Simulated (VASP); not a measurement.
# CCl in VASP: further runs, part 2 of 2

VASP 6.6.1.

## 3. Single point, PBE+D3(BJ) (strain along x -0.020, then relaxed in part)

The input, INCAR:

```
SYSTEM = CCl
ALGO = Normal
DIPOL = 0.5 0.5 0.500
EDIFF = 1E-6
ENCUT = 520
GGA = PE
GGA_COMPAT = .FALSE.
IDIPOL = 3
ISIF = 2
ISMEAR = 0
IVDW = 12
LASPH = .TRUE.
LCHARG = .FALSE.
LDIPOL = .TRUE.
LREAL = .FALSE.
LWAVE = .FALSE.
NBANDS = 19
NELM = 120
NELMDL = -8
PREC = Accurate
SIGMA = 0.02
```

The input, KPOINTS:

```
k-points
0
G
  12 12 1
  0 0 0
```

The input, POSCAR:

```
CCl
1.0
    2.8370541504      0.0000000000      0.0000000000
   -1.4185270752      2.5071030267      0.0000000000
    0.0000000000      0.0000000000     32.0000000000
C Cl
2 2
Direct
    0.3310567029      0.6621134059      0.5078510858
    0.6689432971      0.3378865941      0.4921489142
    0.3287432867      0.6574865734      0.5625735136
    0.6712567133      0.3425134266      0.4374264864
```

Potentials or basis: VASP PAW PBE potentials, release 64 (C, Cl).

Started as:

```console
cat potpaw_PBE.64/C/POTCAR potpaw_PBE.64/Cl/POTCAR > POTCAR
mpirun -np 1 vasp_std > vasp.out
```

OUTCAR:

```text
SYSTEM = CCl
   EDIFF = 1E-6
   ENCUT = 520
   GGA = PE
   ISIF = 2
   ISMEAR = 0
   IVDW = 12
   LASPH = .TRUE.
   LREAL = .FALSE.
   NELM = 120
   NELMDL = -8
   PREC = Accurate
 IVDW          = 12

 ion  position               nearest neighbor table
   1  0.331  0.662  0.508-   2 1.71   2 1.71   3 1.75   2 1.77
   2  0.669  0.338  0.492-   1 1.71   1 1.71   4 1.75   1 1.77
   3  0.329  0.657  0.563-   1 1.75
   4  0.671  0.343  0.437-   2 1.75

  LATTYP: Found a base centered orthorhombic cell.
 ALAT       =     2.8370541504
 B/A-ratio  =     1.7673987832
 C/A-ratio  =    11.2793053300

  Lattice vectors:

 A1 = (   1.4185270752,  -2.5071030267,   0.0000000000)
 A2 = (   1.4185270752,   2.5071030267,   0.0000000000)
 A3 = (   0.0000000000,   0.0000000000,  32.0000000000)

Analysis of symmetry for initial positions (statically):
=====================================================================
 Subroutine PRICEL returns:
 Original cell was already a primitive cell.

 Routine SETGRP: Setting up the symmetry group for a
 base centered orthorhombic supercell.

 Subroutine GETGRP returns: Found  4 space group operations
 (whereof  4 operations were pure point group operations)
 out of a pool of  8 trial point group operations.

The static configuration has the point symmetry C_2h.

Analysis of symmetry for dynamics (positions and initial velocities):
=====================================================================
 Subroutine PRICEL returns:
 Original cell was already a primitive cell.

 Routine SETGRP: Setting up the symmetry group for a
 base centered orthorhombic supercell.

 Subroutine GETGRP returns: Found  4 space group operations
 (whereof  4 operations were pure point group operations)
 out of a pool of  8 trial point group operations.

The dynamic configuration has the point symmetry C_2h.

 Subroutine INISYM returns: Found  4 space group operations
 (whereof  4 operations are pure point group operations),
[... 124 lines left out ...]
   LORBIT       =      0    0 simple, 1 ext, 2 COOP (PROOUT), +10 PAW based schemes
   GGA     = PE    functional components
   LHFCALC =     F    Hartree Fock is set to
   AEXX    =    0.0000 exact exchange contribution
   IVDW    =    12    specifies the selected vdW correction
   LEPSILON=     F    determine dielectric tensor
   LRPA    =     F    only Hartree local field effects (RPA)
 non-spin polarized calculation
 Gauss-broadening in eV      SIGMA  =   0.02
  energy-cutoff  :      520.00
  volume of cell :      227.61
 maximum number of plane-waves:      6197
 NGX is ok and might be reduce to    24
   NGX = 11   NGY = 11   NGZ =119

 number of electron      21.9999998 magnetization

 dipolmoment           0.000000      0.000000     -0.000000 electrons x Angstroem

 Free energy of the ion-electron system (eV)
  ---------------------------------------------------
  ext. energy  EPLUGINS =         0.00000000
  ---------------------------------------------------
  free energy    TOTEN  =       -19.15728464 eV

  energy without entropy =      -19.15728464  energy(sigma->0) =      -19.15728464

 E-fermi :  -1.2205     XC(G=0):  -2.6327

 val. band max:       -1.3635660912   @ k =   0.0000   0.0000   0.0000
 cond. band min:      -0.0397699583   @ k =   0.0000   0.0000   0.0000
 fundamental gap:      1.3237961329
 Fermi energy:        -1.2204913729

 k-point     1 :       0.0000    0.0000    0.0000
  band No.  band energies     occupation
      1     -21.7797      2.00000
      2     -20.1685      2.00000
      3     -16.6782      2.00000
      4     -11.2483      2.00000
      5      -7.5028      2.00000
      6      -6.0050      2.00000
[... 505 lines left out ...]
      6      -8.7223      2.00000
[... 11 lines left out ...]
     18       7.8769      0.00000
     19       8.4146      0.00000

 [... further k-points ...]

------------------------ aborting loop because EDIFF is reached ----------------------------------------

 vacuum level on the upper side and lower side of the slab       (xc-potential included)        -0.008        -0.008

 Edisp (eV)   -0.66045

 E8    (eV) :    -0.2235

  FORCE on cell =-STRESS in cart. coord.  units (eV):
  Direction    XX          YY          ZZ          XY          YZ          ZX
  --------------------------------------------------------------------------------------
  -------------------------------------------------------------------------------------
  Total       1.68412     0.47248    -0.42731     0.00000     0.00278     0.00000
  in kB      11.85478     3.32587    -3.00790     0.00000     0.01956     0.00000
  external pressure =        4.06 kB  Pullay stress =        0.00 kB

 VOLUME and BASIS-vectors are now :
 -----------------------------------------------------------------------------
  energy-cutoff  :      520.00
  volume of cell :      227.61
      direct lattice vectors                 reciprocal lattice vectors
     2.837054150  0.000000000  0.000000000     0.352478292  0.199433368  0.000000000
    -1.418527075  2.507103027  0.000000000     0.000000000  0.398866736  0.000000000
     0.000000000  0.000000000 32.000000000     0.000000000  0.000000000  0.031250000

 POSITION                                       TOTAL-FORCE (eV/Angst)
 -----------------------------------------------------------------------------------
     -0.00000      1.65999     16.25123        -0.000000      0.004001      0.102470
      1.41853      0.84712     15.74877         0.000000     -0.004001     -0.102470
      0.00000      1.64839     18.00235         0.000000      0.000193     -0.111239
      1.41853      0.85872     13.99765         0.000000     -0.000193      0.111239
 -----------------------------------------------------------------------------------
    total drift:                                0.000000     -0.000000      0.000000

  FREE ENERGIE OF THE ION-ELECTRON SYSTEM (eV)
  ---------------------------------------------------
  free  energy   TOTEN  =       -19.8177389003 eV

  energy  without entropy=      -19.8177389003  energy(sigma->0) =      -19.81773890

 vacuum level on the upper side and lower side of the slab         2.267         2.267
```

OSZICAR:

```text
N       E                     dE             d eps       ncg     rms          rms(c)
DAV:   1     0.203395051353E+03    0.20340E+03   -0.80089E+03  1634   0.865E+02
DAV:   2     0.840575423786E+01   -0.19499E+03   -0.18007E+03  2645   0.177E+02
DAV:   3    -0.189708253788E+02   -0.27377E+02   -0.27251E+02  2153   0.834E+01
[... 17 lines left out ...]
DAV:  21    -0.191572766279E+02   -0.85274E-05   -0.21228E-07  1881   0.173E-03    0.464E-04
DAV:  22    -0.191572816494E+02   -0.50215E-05   -0.18080E-07  1724   0.134E-03    0.203E-04
DAV:  23    -0.191572829402E+02   -0.12908E-05   -0.20299E-08  1947   0.490E-04    0.879E-05
DAV:  24    -0.191572842454E+02   -0.13052E-05   -0.26781E-08  1722   0.471E-04    0.177E-04
DAV:  25    -0.191572846395E+02   -0.39407E-06   -0.31769E-09  1794   0.196E-04
   1 F= -.19817739E+02 E0= -.19817739E+02  d E =-.466300E-26
```

stdout:

```text
POSCAR found type information on POSCAR C Cl
 POSCAR found :  2 types and       4 ions
 scaLAPACK will be used
 LDA part: xc-table for (Slater+PW92), standard interpolation
 POSCAR, INCAR and KPOINTS ok, starting setup
 FFT: planning ... GRIDC
 FFT: planning ... GRID_SOFT
 FFT: planning ... GRID
 WAVECAR not read
 entering main loop
```

It took 4.9 min on 1 thread of Intel Xeon 8481C, shared host; peak memory 0.46 GiB.

What came out:

- Free energy: -19.8177 eV
- Largest force: 0.111 eV/Å
- Band gap on the k mesh: 1.32 eV
- Dispersion energy per atom: -0.165 eV

Forces on the atoms (eV/Å):
```
C    0.000  0.004  0.102
C    0.000 -0.004 -0.102
Cl   0.000  0.000 -0.111
Cl   0.000  0.000  0.111
```

Levels at points of the mesh, in eV from the valence-band top:
```csv
k point,band 9,band 10,band 11,band 12,band 13,band 14
"(0.00, 0.00, 0.00)",-1.17,-0.11,0.00,1.32,1.86,2.77
"(0.50, 0.00, 0.00)",-5.52,-2.57,-1.49,1.62,3.56,3.69
"(0.00, 0.50, 0.00)",-5.49,-2.31,-1.27,1.93,3.41,3.59
```

Caveat: the cell differs from its parent crystal (strain along x -0.020, then relaxed in part).

The gap in the log of VASP goes by the Fermi energy; the results here count the filled bands.